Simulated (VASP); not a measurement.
# Si (a cell with a defect) in VASP: a series of runs, part 2 of 2

VASP 6.6.1.

## (3) Single point, PBE

The input, INCAR:

```
SYSTEM = Si
  PREC = Accurate
  ENCUT = 520
  EDIFF = 1E-6
  ISMEAR = -1
  SIGMA = 0.02
  LREAL = Auto
  LASPH = .TRUE.
  NELM = 80
  ALGO = Normal
  ISIF = 2
  LWAVE = .FALSE.
  LCHARG = .FALSE.
  GGA = PE
  NBANDS = 48
```

The input, KPOINTS:

```
regular mesh
0
G
  2 2 2
  0 0 0
```

The input, POSCAR:

```
Si
1.0
    0.0000000000      5.4300000000      5.4300000000
    5.4300000000      0.0000000000      5.4300000000
    5.4300000000      5.4300000000      0.0000000000
Si
17
Direct
   -0.0248558932     -0.0247809392     -0.0249074586
    0.1026121547      0.1026885820      0.1025355433
    0.0183390424      0.0183869245      0.4618935543
    0.1320424494      0.1321151934      0.6084965930
    0.0181430018      0.4620916206      0.0182739411
    0.1319916206      0.6086074586      0.1319663904
    0.0075282689      0.5032258748      0.5030803867
    0.1377454880      0.6242270718      0.6240659300
    0.4620096685      0.0182155617      0.0182986188
    0.6085348066      0.1320710866      0.1319731123
    0.5031526703      0.0076016575      0.5030869245
    0.6241582873      0.1378115101      0.6240759669
    0.5031184162      0.5031979742      0.0074605893
    0.6240773481      0.6241559853      0.1377605893
    0.5117747698      0.5118427256      0.5117812155
    0.6362510129      0.6363243094      0.6361720074
    0.8352805709      0.8353630755      0.8351730203
```

Potentials or basis: VASP PAW PBE potentials, release 64 (Si).

Started as:

```console
$ cat potpaw_PBE.64/Si/POTCAR > POTCAR
$ mpirun -np 1 vasp_std > vasp.out
```

OUTCAR:

```text
SYSTEM = Si
   PREC = Accurate
   ENCUT = 520
   EDIFF = 1E-6
   ISMEAR = -1
   LREAL = Auto
   LASPH = .TRUE.
   NELM = 80
   ISIF = 2
   GGA = PE

 ion  position               nearest neighbor table
   1  0.975  0.975  0.975-   6 2.34  10 2.34   4 2.34   2 2.40  17 2.63
   2  0.103  0.103  0.103-   3 2.30   9 2.30   5 2.30   1 2.40
   3  0.018  0.018  0.462-   2 2.30   4 2.35  17 2.47   8 2.48  12 2.48
   4  0.132  0.132  0.608-   7 2.33  11 2.33   1 2.34   3 2.35
   5  0.018  0.462  0.018-   2 2.30   6 2.35  17 2.47  14 2.48   8 2.48
   6  0.132  0.609  0.132-   7 2.33  13 2.33   1 2.34   5 2.35
   7  0.008  0.503  0.503-   4 2.33   6 2.33  16 2.33   8 2.33
   8  0.138  0.624  0.624-   7 2.33  15 2.35  17 2.40   3 2.48   5 2.48
   9  0.462  0.018  0.018-   2 2.30  10 2.35  17 2.47  14 2.48  12 2.48
  10  0.609  0.132  0.132-  11 2.33  13 2.33   1 2.34   9 2.35
  11  0.503  0.008  0.503-   4 2.33  10 2.33  16 2.33  12 2.33
  12  0.624  0.138  0.624-  11 2.33  15 2.35  17 2.40   3 2.48   9 2.48
  13  0.503  0.503  0.007-  10 2.33   6 2.33  16 2.33  14 2.33
  14  0.624  0.624  0.138-  13 2.33  15 2.35  17 2.40   9 2.48   5 2.48
  15  0.512  0.512  0.512-  16 2.34  14 2.35   8 2.35  12 2.35
  16  0.636  0.636  0.636-  11 2.33   7 2.33  13 2.33  15 2.34
  17  0.835  0.835  0.835-  12 2.40   8 2.40  14 2.40   5 2.47   9 2.47   3 2.47   1 2.63

  LATTYP: Found a face centered cubic cell.
 ALAT       =    10.8600000000

  Lattice vectors:

 A1 = (   0.0000000000,   5.4300000000,   5.4300000000)
 A2 = (   5.4300000000,   0.0000000000,   5.4300000000)
 A3 = (   5.4300000000,   5.4300000000,   0.0000000000)

Analysis of symmetry for initial positions (statically):
=====================================================================
 Subroutine PRICEL returns:
 Original cell was already a primitive cell.

 Routine SETGRP: Setting up the symmetry group for a
 face centered cubic supercell.

 Subroutine GETGRP returns: Found  1 space group operations
 (whereof  1 operations were pure point group operations)
 out of a pool of 48 trial point group operations.

The static configuration has the point symmetry C_1 .

Analysis of symmetry for dynamics (positions and initial velocities):
=====================================================================
 Subroutine PRICEL returns:
 Original cell was already a primitive cell.

 Routine SETGRP: Setting up the symmetry group for a
 face centered cubic supercell.

 Subroutine GETGRP returns: Found  1 space group operations
 (whereof  1 operations were pure point group operations)
 out of a pool of 48 trial point group operations.

The dynamic configuration has the point symmetry C_1 .

 Subroutine INISYM returns: Found  1 space group operations
 (whereof  1 operations are pure point group operations),
 and found     1 'primitive' translations

----------------------------------------------------------------------------------------

                                     Primitive cell

  volume of cell :     320.2060

  direct lattice vectors                    reciprocal lattice vectors
     0.000000000  5.430000000  5.430000000    -0.092081031  0.092081031  0.092081031
     5.430000000  0.000000000  5.430000000     0.092081031 -0.092081031  0.092081031
     5.430000000  5.430000000  0.000000000     0.092081031  0.092081031 -0.092081031

  length of vectors
     7.679179644  7.679179644  7.679179644     0.159489025  0.159489025  0.159489025

  position of ions in fractional coordinates (direct lattice)
[... 75 lines left out ...]
   number of dos      NEDOS =    301   number of ions     NIONS =     17
   total plane-waves  NPLWV = 216000
   dimension x,y,z NGX =    60 NGY =   60 NGZ =   60
   dimension x,y,z NGXF=   120 NGYF=  120 NGZF=  120
   ions per type =              17
   NGX,Y,Z   is equivalent  to a cutoff of  12.99, 12.99, 12.99 a.u.
   NGXF,Y,Z  is equivalent  to a cutoff of  25.98, 25.98, 25.98 a.u.
 SYSTEM =  Si
   PREC   = accura    normal or accurate (medium, high low for compatibility)
   ISTART =      0    job   : 0-new  1-cont  2-samecut
   ICHARG =      2    charge: 1-file 2-atom 10-const
   ISPIN  =      1    spin polarized calculation?
   LNONCOLLINEAR =      F non collinear calculations
   LSORBIT =      F    spin-orbit coupling
   LASPH  =      T    aspherical Exc in radial PAW
   ENCUT  =  520.0 eV  38.22 Ry    6.18 a.u.  14.28 14.28 14.28*2*pi/ulx,y,z
   NELM   =     80;   NELMIN=  2; NELMDL= -5     # of ELM steps
   EDIFF  = 0.1E-05   stopping-criterion for ELM
   LREAL  =      T    real-space projection
   EDIFFG = 0.1E-04   stopping-criterion for IOM
   NSW    =      0    number of steps for IOM
   IBRION =     -1    ionic relax: 0-MD 1-quasi-New 2-CG
   NFREE  =      0    steps in history (QN), initial steepest desc. (CG)
   ISIF   =      2    stress and relaxation
   ISYM   =      2    0-nonsym 1-usesym 2-fastsym
   POTIM  = 0.5000    time-step for ionic-motion
   TEBEG  =    0.0;   TEEND  =   0.0 temperature during run
   PSTRESS=    0.0 pullay stress
   NELECT =      68.0000    total number of electrons
   NUPDOWN=      -1.0000    fix difference up-down
   EMIN   =  10.00;   EMAX   =-10.00  energy-range for DOS
   EFERMI =   0.00;   METHOD = LEGACY
   ISMEAR =    -1;   SIGMA  =   0.02  broadening in eV -4-tet -1-fermi 0-gaus
   EFERMI_NEDOS =   21; number of points for ismear=-14 and -15
   IALGO  =     38    algorithm
   IMIX   =      4    mixing-type and parameters
     AMIX     =   0.40;   BMIX     =  1.00
     AMIX_MAG =   1.60;   BMIX_MAG =  1.00
  volume/ion in A,a.u.               =      18.84       127.11
  Fermi-wavevector in a.u.,A,eV,Ry     =   0.976715  1.845724 12.979587  0.953973
  Thomas-Fermi vector in A             =   2.107356
   LORBIT       =      0    0 simple, 1 ext, 2 COOP (PROOUT), +10 PAW based schemes
   GGA     = PE    functional components
   LHFCALC =     F    Hartree Fock is set to
   AEXX    =    0.0000 exact exchange contribution
   IVDW    =     0    specifies the selected vdW correction
   LEPSILON=     F    determine dielectric tensor
   LRPA    =     F    only Hartree local field effects (RPA)
 non-spin polarized calculation
  energy-cutoff  :      520.00
  volume of cell :      320.21
 maximum number of plane-waves:      8646
 NGX is ok and might be reduce to    60
   NGX = 29   NGY = 29   NGZ = 29

 number of electron      68.0000000 magnetization

 Free energy of the ion-electron system (eV)
  ---------------------------------------------------
  ext. energy  EPLUGINS =         0.00000000
  ---------------------------------------------------
  free energy    TOTEN  =       -87.71543716 eV

  energy without entropy =      -87.70131369  energy(sigma->0) =      -87.70837542

 E-fermi :   6.7643     XC(G=0):  -9.6963

 val. band max:        6.7276166680   @ k =   0.0000   0.0000   0.0000
 cond. band min:       6.7706360298   @ k =   0.5000   0.0000   0.5000
 fundamental gap:      0.0430193618
 Fermi energy:         6.7642682301

 k-point     1 :       0.0000    0.0000    0.0000
  band No.  band energies     occupation
      1      -6.2291      2.00000
      2      -3.8608      2.00000
      3      -3.5948      2.00000
      4      -3.5944      2.00000
      5      -3.3987      2.00000
      6      -2.7101      2.00000
[... 381 lines left out ...]
     45      10.2867      0.00000
     46      10.4033      0.00000
 [bands above 46 left out]

------------------------ aborting loop because EDIFF is reached ----------------------------------------

  FORCE on cell =-STRESS in cart. coord.  units (eV):
  Direction    XX          YY          ZZ          XY          YZ          ZX
  --------------------------------------------------------------------------------------
  -------------------------------------------------------------------------------------
  Total        8.6984357      8.6999439      8.6917956     -1.0304902     -1.0261524     -1.0257364
  in kB       43.5233440     43.5308902     43.4901196     -5.1561432     -5.1344385     -5.1323569
  external PRESSURE =      43.5147846 kB  Pullay stress =       0.0000000 kB

 VOLUME and BASIS-vectors are now :
 -----------------------------------------------------------------------------
  energy-cutoff  :      520.00
  volume of cell :      320.21
      direct lattice vectors                 reciprocal lattice vectors
     0.000000000  5.430000000  5.430000000    -0.092081031  0.092081031  0.092081031
     5.430000000  0.000000000  5.430000000     0.092081031 -0.092081031  0.092081031
     5.430000000  5.430000000  0.000000000     0.092081031  0.092081031 -0.092081031

 POSITION                                       TOTAL-FORCE (eV/Angst)
 -----------------------------------------------------------------------------------
     10.59019     10.58978     10.59047         0.000503      0.000873      0.000069
      1.11437      1.11395      1.11478        -0.004660     -0.004836     -0.004208
      2.60792      2.60766      0.19942        -0.003580     -0.003556     -0.001789
      4.02152      4.02113      1.43438        -0.004187     -0.004689      0.013454
      2.60839      0.19774      2.60767        -0.003674     -0.000797     -0.002428
      4.02132      1.43329      4.02145        -0.004609      0.013647     -0.004175
[... 9 lines left out ...]
      6.90966      6.90926      6.91008        -0.019348     -0.019327     -0.019586
      9.07101      9.07056      9.07159         0.035655      0.035950      0.035424
 -----------------------------------------------------------------------------------
    total drift:                               -0.001167     -0.001716     -0.001511

  FREE ENERGIE OF THE ION-ELECTRON SYSTEM (eV)
  ---------------------------------------------------
  free  energy   TOTEN  =       -87.7154371551 eV

  energy  without entropy=      -87.7013136877  energy(sigma->0) =      -87.70837542
```

It took 3.8 min on 1 thread of Intel Xeon Platinum 8488C (Sapphire Rapids), shared host; peak memory 0.46 GiB.

What came out:

| Property | Result |
| --- | --- |
| Free energy | -87.7154 eV |
| Pressure | 4.4 GPa |
| Largest force | 0.062 eV/Å |
| Band gap on the k mesh | zero (band 34 reaches 6.77 eV, above the bottom of band 35 at 6.73 eV) |

Forces in eV/Å, atoms in the order of the input:
```
Si   0.001  0.001  0.000
Si  -0.005 -0.005 -0.004
Si  -0.004 -0.004 -0.002
Si  -0.004 -0.005  0.013
Si  -0.004 -0.001 -0.002
Si  -0.005  0.014 -0.004
Si   0.014 -0.011 -0.011
Si  -0.006  0.006  0.005
Si   0.000 -0.004 -0.003
Si   0.014 -0.004 -0.004
Si  -0.011  0.014 -0.011
Si   0.006 -0.006  0.005
Si  -0.011 -0.010  0.013
Si   0.005  0.005 -0.006
Si  -0.007 -0.007 -0.007
Si  -0.019 -0.019 -0.020
Si   0.036  0.036  0.035
```

Caveat: the k points lie up to 0.50 Å⁻¹ apart.
